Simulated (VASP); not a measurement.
# SrO: what each functional gives, and what it costs, part 3 of 8

Wanted: bands and gap of SrO from one functional after another. LASPH is on for some levels and off for others; the table marks which. The start is a cell from a database of measured crystal structures.

VASP 6.6.1, plane waves and PAW; the level of theory is named at each step.

So far, least gap on mesh and path (eV): step 2 (bands, level LDA, k 5×5×5) 3.09; step 3 (bands, level PBE, k 5×5×5) 3.26; step 4 (bands, level r2SCAN, k 5×5×5) 3.74.

The database entry behind the starting cell differs from later determinations by our own check (about 0.5 % short), so it need not match the best structure at ambient conditions.

## (5) Bands with TB-mBJ, k 5×5×5

This step: TB-mBJ; plane waves and PAW (Sr_sv, O) (VASP 6.6.1).

TB-mBJ is a local potential fitted to gaps: it costs far less than a hybrid but gives no energy.

Input file INCAR:

```
SYSTEM = SrO
PREC = Accurate
ENCUT = 520
EDIFF = 1E-06
NELM = 150
ISMEAR = 0
SIGMA = 0.02
LREAL = .FALSE.
ALGO = Normal
METAGGA = MBJ
LASPH = .TRUE.
NBANDS = 20
LORBIT = 11
LWAVE = .FALSE.
LCHARG = .FALSE.
KPAR = 4
```

Input file POSCAR:

```
SrO
1.0
    0.0000000000      2.5663000000      2.5663000000
    2.5663000000      0.0000000000      2.5663000000
    2.5663000000      2.5663000000      0.0000000000
Sr O
1 1
Direct
    0.5000000000      0.5000000000      0.5000000000
    0.0000000000      0.0000000000      0.0000000000
```

Input file KPOINTS:

```
Automatic mesh
0
Gamma
5 5 5
0 0 0
```

Input file KPOINTS_OPT:

```
Line mode
16
Line-mode
Reciprocal
  0.00000000   0.00000000   0.00000000 GAMMA
  0.50000000   0.00000000   0.50000000 X

  0.50000000   0.00000000   0.50000000 X
  0.50000000   0.25000000   0.75000000 W

  0.50000000   0.25000000   0.75000000 W
  0.37500000   0.37500000   0.75000000 K

  0.37500000   0.37500000   0.75000000 K
  0.00000000   0.00000000   0.00000000 GAMMA

  0.00000000   0.00000000   0.00000000 GAMMA
  0.50000000   0.50000000   0.50000000 L

  0.50000000   0.50000000   0.50000000 L
  0.62500000   0.25000000   0.62500000 U

  0.62500000   0.25000000   0.62500000 U
  0.50000000   0.25000000   0.75000000 W

  0.50000000   0.25000000   0.75000000 W
  0.50000000   0.50000000   0.50000000 L

  0.50000000   0.50000000   0.50000000 L
  0.37500000   0.37500000   0.75000000 K

  0.62500000   0.25000000   0.62500000 U
  0.50000000   0.00000000   0.50000000 X
```

The projector-augmented-wave data sets are Sr_sv and O (PBE family, release 64).

Run with:

```bash
> mpirun -np 4 vasp_std
```

Numbers of over 12 decimals in the logs are rounded to 6 here.

The program printed:

```text
[... set-up lines as in an earlier step ...]
 entering main loop
       N       E                     dE             d eps       ncg     rms          rms(c)
DAV:   1     0.239253071897E+03    0.23925E+03   -0.73181E+03   400   0.756E+02
DAV:   2     0.164136489986E+03   -0.75117E+02   -0.70287E+02   524   0.185E+02
DAV:   3     0.160175278777E+03   -0.39612E+01   -0.39089E+01   584   0.330E+01
DAV:   4     0.160133482466E+03   -0.41796E-01   -0.41771E-01   484   0.325E+00
[...]
DAV:   8     0.161601387050E+03    0.19305E+01   -0.20317E+00   432   0.111E+01    0.928E+00
DAV:   9     0.161581679008E+03   -0.19708E-01   -0.11448E+00   440   0.119E+01    0.558E+00
DAV:  10     0.162784550754E+03    0.12029E+01   -0.26078E-01   428   0.628E+00    0.628E+00
[... 130 further cycles ...]
DAV: 141     0.163174834775E+03    0.15967E+00   -0.12776E-02   416   0.552E-01    0.159E+00
DAV: 142     0.163211559847E+03    0.36725E-01   -0.66995E-03   460   0.675E-01    0.208E+00
DAV: 143     0.163193614413E+03   -0.17945E-01   -0.15401E-03   432   0.254E-01    0.206E+00
DAV: 144     0.163191098796E+03   -0.25156E-02   -0.22581E-04   480   0.973E-02    0.207E+00
[...]
DAV: 148     0.162943372838E+03    0.15843E-01   -0.13407E-04   492   0.104E-01    0.190E+00
DAV: 149     0.162929401761E+03   -0.13971E-01   -0.13678E-04   432   0.966E-02    0.196E+00
DAV: 150     0.162934063187E+03    0.46614E-02   -0.74952E-05   428   0.786E-02
 -----------------------------------------------------------------------------
|                                                                             |
|           W    W    AA    RRRRR   N    N  II  N    N   GGGG   !!!           |
|           W    W   A  A   R    R  NN   N  II  NN   N  G    G  !!!           |
|           W    W  A    A  R    R  N N  N  II  N N  N  G       !!!           |
|           W WW W  AAAAAA  RRRRR   N  N N  II  N  N N  G  GGG   !            |
|           WW  WW  A    A  R   R   N   NN  II  N   NN  G    G                |
|           W    W  A    A  R    R  N    N  II  N    N   GGGG   !!!           |
|                                                                             |
|     The electronic self-consistency was not achieved in the given           |
|     number of steps (NELM). The forces and other quantities evaluated       |
|     might not be reliable so examine the results carefully. If you find     |
|     spurious results, we suggest increasing NELM, if you were close to      |
|     convergence or switching to a different ALGO or adjusting the           |
|     density mixing parameters otherwise.                                    |
|                                                                             |
 -----------------------------------------------------------------------------

   1 F= 0.16293406E+03 E0= 0.16293406E+03  d E =-.134847E-53
 Start KPOINTS_OPT (optional k-point list driver)
k-point batch [1-10\160]
       N       E                     dE             ncg
DAV:   1    -0.725470072003E+03   -0.23594E+04      400
DAV:   2    -0.147627115272E+04   -0.75080E+03      492
DAV:   3    -0.150825437839E+04   -0.31983E+02      596
DAV:   4    -0.150906373391E+04   -0.80936E+00      556
DAV:   5    -0.150906611219E+04   -0.23783E-02      500
DAV:   6    -0.150906614660E+04   -0.34417E-04      524
DAV:   7    -0.150906614754E+04   -0.93575E-06      504
[...]
k-point batch [151-160\160]
       N       E                     dE             ncg
DAV:   1    -0.722161592647E+03   -0.72060E+04      408
DAV:   2    -0.149097821727E+04   -0.76882E+03      524
DAV:   3    -0.152539652566E+04   -0.34418E+02      640
DAV:   4    -0.152572370220E+04   -0.32718E+00      456
DAV:   5    -0.152572773894E+04   -0.40367E-02      516
DAV:   6    -0.152572780512E+04   -0.66181E-04      464
DAV:   7    -0.152572780653E+04   -0.14102E-05      480
DAV:   8    -0.152572780658E+04   -0.46975E-07      312
```

The job ended after 2.2 min (4 MPI ranks of AMD EPYC 7R43, shared host; peak memory 0.48 GiB).

Parts of OUTCAR (step 5):

```text
 k-point     1 :       0.0000    0.0000    0.0000
  band No.  band energies     occupation
    ...
      4     -12.2509      2.00000
      5     -12.2509      2.00000
      6       2.3114      2.00000
      7       2.3114      2.00000
      8       2.3116      2.00000
      9       8.3472      0.00000
     10       9.5936      0.00000
     11       9.5936      0.00000
     12       9.5936      0.00000
     13      11.1558      0.00000
    ...

  Total      -10.6625083    -10.6625083    -10.6625083      0.0000000      0.0000000     -0.0000000
  in kB     -505.3795866   -505.3795866   -505.3795866      0.0000000      0.0000000     -0.0000000
  external PRESSURE =    -505.3795866 kB  Pullay stress =       0.0000000 kB

 POSITION                                       TOTAL-FORCE (eV/Angst)
 -----------------------------------------------------------------------------------
      2.56630      2.56630      2.56630         0.000000     -0.000000     -0.000000
      0.00000      0.00000      0.00000         0.000000      0.000000      0.000000
 -----------------------------------------------------------------------------------
    total drift:                                0.000000      0.000000      0.000000

  FREE ENERGIE OF THE ION-ELECTRON SYSTEM (eV)
  ---------------------------------------------------
  free  energy   TOTEN  =       162.9340631869 eV

  energy  without entropy=      162.9340631869  energy(sigma->0) =      162.93406319

[... 8 parts as in an earlier step ...]

[... 11 further parts left out ...]
[key lines of the parts left out:]
E-fermi :   2.5267
```

The electronic loop ended without reaching EDIFF, so its numbers are not used.

## (6) Bands with BLYP, k 5×5×5

This step: BLYP; plane waves and PAW (Sr_sv, O) (VASP 6.6.1).

BLYP comes from molecular chemistry and underbinds dense solids.

Input file INCAR:

```
SYSTEM = SrO
PREC = Accurate
ENCUT = 520
EDIFF = 1E-06
NELM = 100
ISMEAR = 0
SIGMA = 0.02
LREAL = .FALSE.
ALGO = Normal
GGA = B5
ALDAX = 1
AGGAX = 1
AGGAC = 1
ALDAC = 0
NBANDS = 20
LORBIT = 11
LWAVE = .FALSE.
LCHARG = .FALSE.
KPAR = 4
```

POSCAR is that of step 5.

KPOINTS is that of step 5.

KPOINTS_OPT is that of step 5.

Run with:

```bash
> mpirun -np 4 vasp_std
```

The program printed:

```text
[banner, memory and clock lines left out]
running    4 mpi-ranks, on    1 nodes
[...]
[... a notice as in an earlier step ...]

 LDA part: xc-table for (Slater(with rela. corr.)+VWN5), standard interpolation
 POSCAR, INCAR and KPOINTS ok, starting setup
[...]
entering main loop
       N       E                     dE             d eps       ncg     rms          rms(c)
DAV:   1     0.643779053073E+02    0.64378E+02   -0.73389E+03   400   0.757E+02
DAV:   2    -0.105936686989E+02   -0.74972E+02   -0.70343E+02   504   0.186E+02
DAV:   3    -0.140432121908E+02   -0.34495E+01   -0.34166E+01   548   0.317E+01
DAV:   4    -0.140929776808E+02   -0.49765E-01   -0.49746E-01   528   0.319E+00
[...]
DAV:  11    -0.114489601606E+02   -0.10560E-03   -0.10641E-04   440   0.727E-02    0.301E-02
DAV:  12    -0.114489725705E+02   -0.12410E-04   -0.15822E-05   432   0.256E-02    0.756E-03
DAV:  13    -0.114489725815E+02   -0.11015E-07   -0.11748E-06   436   0.744E-03
   1 F= -.11448973E+02 E0= -.11448973E+02  d E =-.990085E-15
 Start KPOINTS_OPT (optional k-point list driver)
k-point batch [1-10\160]
       N       E                     dE             ncg
DAV:   1    -0.746276724775E+03   -0.23802E+04      400
DAV:   2    -0.145953529975E+04   -0.71326E+03      492
DAV:   3    -0.148736438091E+04   -0.27829E+02      532
DAV:   4    -0.148870111859E+04   -0.13367E+01      580
DAV:   5    -0.148870267237E+04   -0.15538E-02      500
DAV:   6    -0.148870268114E+04   -0.87658E-05      536
DAV:   7    -0.148870268121E+04   -0.72901E-07      428
[...]
k-point batch [151-160\160]
       N       E                     dE             ncg
DAV:   1    -0.758286180234E+03   -0.72421E+04      408
DAV:   2    -0.147985193442E+04   -0.72157E+03      544
DAV:   3    -0.150908970947E+04   -0.29238E+02      572
DAV:   4    -0.150968394119E+04   -0.59423E+00      468
DAV:   5    -0.150968623833E+04   -0.22971E-02      496
DAV:   6    -0.150968626788E+04   -0.29550E-04      460
DAV:   7    -0.150968626837E+04   -0.49132E-06      444
```

Wall time 31 s (4 MPI ranks); peak memory 0.53 GiB; 1.9 min of CPU time.

From OUTCAR (step 6):

```text
  Total        1.4485015      1.4485015      1.4485015      0.0000000     -0.0000000      0.0000000
  in kB       68.6558029     68.6558029     68.6558029      0.0000000     -0.0000000      0.0000000
  external PRESSURE =      68.6558029 kB  Pullay stress =       0.0000000 kB

 POSITION                                       TOTAL-FORCE (eV/Angst)
 -----------------------------------------------------------------------------------
      2.56630      2.56630      2.56630         0.000000      0.000000     -0.000000
      0.00000      0.00000      0.00000         0.000000      0.000000      0.000000
 -----------------------------------------------------------------------------------
    total drift:                                0.000000      0.000000      0.000000

  FREE ENERGIE OF THE ION-ELECTRON SYSTEM (eV)
  ---------------------------------------------------
  free  energy   TOTEN  =       -11.4489725815 eV

  energy  without entropy=      -11.4489725815  energy(sigma->0) =      -11.44897258

[... 2 parts as in an earlier step ...]

[... 1 further part left out ...]
[key lines of the parts left out:]
E-fermi :   2.1482
```

At this level the cell is under a pressure of 6.9 GPa, so at these settings it is away from equilibrium.

The electronic bands at the labelled points (eV, zero at the valence-band top; v1 is the highest filled band, c1 the lowest empty one):

```
          point     v3     v2     v1    c1    c2     c3     c4
              Γ   0.00   0.00   0.00  4.26  6.23   6.23   6.23
0.47 of the way  -1.31  -0.14  -0.14  4.62  6.04   8.24   8.24
              X  -0.40  -0.08  -0.08  3.39  7.88  10.16  10.73
0.47 of the way  -0.57  -0.42  -0.23  4.11  8.30   8.68  10.62
              W  -1.12  -0.41  -0.41  6.14  6.14   8.67  11.04
0.53 of the way  -1.03  -0.48  -0.44  5.19  7.39   8.73  10.62
              K  -0.93  -0.57  -0.44  4.90  8.06   8.80  10.12
0.53 of the way  -1.42  -0.85  -0.28  5.88  6.53   7.27   8.23
              Γ   0.00   0.00   0.00  4.26  6.23   6.23   6.23
0.47 of the way  -1.13  -0.57  -0.57  6.05  6.28   7.22   7.22
              L  -2.12  -1.14  -1.14  6.66  8.81   8.84   8.84
0.47 of the way  -1.70  -0.97  -0.87  6.43  7.38   9.14   9.55
              U  -0.93  -0.57  -0.44  4.90  8.06   8.80  10.12
0.47 of the way  -1.03  -0.48  -0.44  5.19  7.39   8.73  10.62
              W  -1.12  -0.41  -0.41  6.14  6.14   8.67  11.04
0.47 of the way  -1.49  -0.82  -0.74  6.45  6.78   9.32   9.59
              L  -2.12  -1.14  -1.14  6.66  8.81   8.84   8.84
0.47 of the way  -1.70  -0.97  -0.87  6.43  7.38   9.14   9.55
              K  -0.93  -0.57  -0.44  4.90  8.06   8.80  10.12
      jump to U  -0.93  -0.57  -0.44  4.90  8.06   8.80  10.12
0.47 of the way  -0.41  -0.39  -0.25  3.87  8.22   9.26  10.46
              X  -0.40  -0.08  -0.08  3.39  7.88  10.16  10.73
```

Of the projections kept (Sr, O), the largest for each band there; the rest of the weight can lie on other orbitals:

```
point      v3      v2      v1       c1       c2       c3       c4
    Γ  O 0.98  O 0.98  O 0.98  Sr 0.62  Sr 1.00  Sr 1.00  Sr 1.00
    X  O 0.84  O 0.93  O 0.93  Sr 1.00  Sr 0.83  Sr 1.00   O 0.52
    W  O 0.89  O 0.85  O 0.85  Sr 0.80  Sr 0.80  Sr 0.87  Sr 1.00
    K  O 0.87  O 0.89  O 0.84  Sr 0.83  Sr 0.74  Sr 0.83  Sr 1.00
    Γ  O 0.98  O 0.98  O 0.98  Sr 0.62  Sr 1.00  Sr 1.00  Sr 1.00
    L  O 0.82  O 0.86  O 0.86  Sr 0.54  Sr 0.88  Sr 0.86  Sr 0.86
```

The electronic bands as a text plot (rows in eV, shown from -2.1 to 8.4 only):

```
    8.2 |         ++        +     +    ++      +       + +     +
    7.7 |   +   ++  +   ++   ++        +   +  + +         +  +  +
    7.3 |      +       +  + +  +      +     ++        +    ++
    6.9 | ++  +      +     + ++++    ++   +      +   + +++
    6.4 |+   +        +    ++   +++++  +++ ++      ++++   ++
    6.0 |++           +   +  +++++ ++++      +    +
    5.5 |  ++        +   +     +                 +          +
    5.1 |  ++          ++       +   +         +++            +
    4.7 | +         +              +
    4.2 |+   ++                  ++                           +
    3.8 |      +   +                                           +
    3.4 |       +++                                             +
    2.9 |
    2.5 |
    2.0 |
    1.6 |
    1.2 |
    0.7 |
    0.3 |
   -0.2 |************        ********                          **
   -0.6 | *     ************* ***   ***      ********      ******
   -1.0 |  ** **    ************     * ************* ******* *
   -1.5 |    *            ****        *      *      **     **
   -1.9 |                              ******         *****
         Γ       X    W  K        Γ      L     U  W     L   K|U X
```

The gap is 3.39 eV, indirect, from Γ to X. Against LDA that is +0.30 eV; this run took 0.78 times the core time.

(Continued in part 4 of 8.)

[Lines on the potential files, build, host, timing and source positions are cut from VASP's logs without a mark.]

[Logs are printed without paths, hosts, clocks, repeated set-up lines and the standing remarks that a program may print on its own settings, such as how far it seeks lower states.]

[Hosts, paths, dates, database ids (printed as entryN), source tags and the programs' standing remarks are cut or masked in the printed files.]

[A measured line is paired with the nearest computed mode of its activity, which favours agreement.]

[In band tables of VASP the shares of atoms and orbitals are scaled to a sum of 1 inside the atoms' spheres.]
